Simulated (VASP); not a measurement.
Data:

```yaml
crystal:
  lattice:
    - [-2.03644, 2.03644, 2.03644]
    - [2.03644, -2.03644, 2.03644]
    - [2.03644, 2.03644, -2.03644]
  atoms:
    - { symbol: Na, position: [0.00000, 0.00000, 0.00000] }
```

Computed with PBE GGA with D3 dispersion (Becke-Johnson damping), VASP's PBE PAW potentials (set 64) (plane waves; VASP). Settings: 520 eV cut-off, 14×14×14 Γ-centred mesh, tetrahedra with Blöchl corrections, potentials Na_pv.

Problem. Tabulate the total density of states (states/eV per cell) against energy (eV; zero at the valence-band maximum or, without a gap, the Fermi level).

Solution. 
```
E (eV) | DOS (states/eV)
    -9.98 |  0.00
    -9.86 |  0.00
    -9.62 |  0.00
    -9.50 |  0.00
    -9.26 |  0.00
    -9.14 |  0.00
    -8.90 |  0.00
    -8.78 |  0.00
    -8.66 |  0.00
    -8.42 |  0.00
    -8.30 |  0.00
    -8.06 |  0.00
    -7.94 |  0.00
    -7.82 |  0.00
    -7.58 |  0.00
    -7.46 |  0.00
    -7.22 |  0.00
    -7.10 |  0.00
    -6.86 |  0.00
    -6.74 |  0.00
    -6.62 |  0.00
    -6.38 |  0.00
    -6.26 |  0.00
    -6.02 |  0.00
    -5.90 |  0.00
    -5.78 |  0.00
    -5.54 |  0.00
    -5.42 |  0.00
    -5.18 |  0.00
    -5.06 |  0.00
    -4.82 |  0.00
    -4.70 |  0.00
    -4.58 |  0.00
    -4.34 |  0.00
    -4.22 |  0.00
    -3.98 |  0.00
    -3.86 |  0.00
    -3.74 |  0.00
    -3.50 | # 0.01
    -3.38 | ### 0.07
    -3.14 | ##### 0.13
    -3.02 | ###### 0.15
    -2.78 | ####### 0.18
    -2.66 | ######## 0.20
    -2.54 | ######### 0.22
    -2.30 | ########## 0.24
    -2.18 | ########## 0.26
    -1.94 | ########### 0.28
    -1.82 | ############ 0.30
    -1.70 | ############ 0.30
    -1.46 | ############# 0.33
    -1.34 | ############## 0.34
    -1.10 | ############## 0.36
    -0.98 | ############### 0.37
    -0.74 | ################ 0.39
    -0.62 | ################ 0.40
    -0.50 | ################# 0.41
    -0.26 | ################# 0.43
    -0.14 | ################## 0.44
     0.10 | ################### 0.47
     0.22 | #################### 0.49
     0.34 | ##################### 0.52
     0.58 | ######################## 0.59
     0.70 | ######################## 0.60
     0.94 | ###################### 0.55
     1.06 | #################### 0.50
     1.30 | ################# 0.42
     1.42 | ################## 0.44
     1.54 | ################## 0.44
     1.78 | ################## 0.45
     1.90 | ################## 0.45
     2.14 | ###################### 0.55
     2.26 | ######################### 0.63
     2.38 | ########################## 0.66
     2.62 | ############################## 0.74
     2.74 | ############################# 0.72
     2.98 | ######################## 0.60
     3.10 | ####################### 0.56
     3.34 | ###################### 0.55
     3.46 | ######################## 0.59
```
Within 2 eV below the Fermi level the largest weight inside VASP's projection spheres is Na s, then Na p.

The compound is Na in the bcc structure. It was relaxed first, which changed the volume by -13 %.
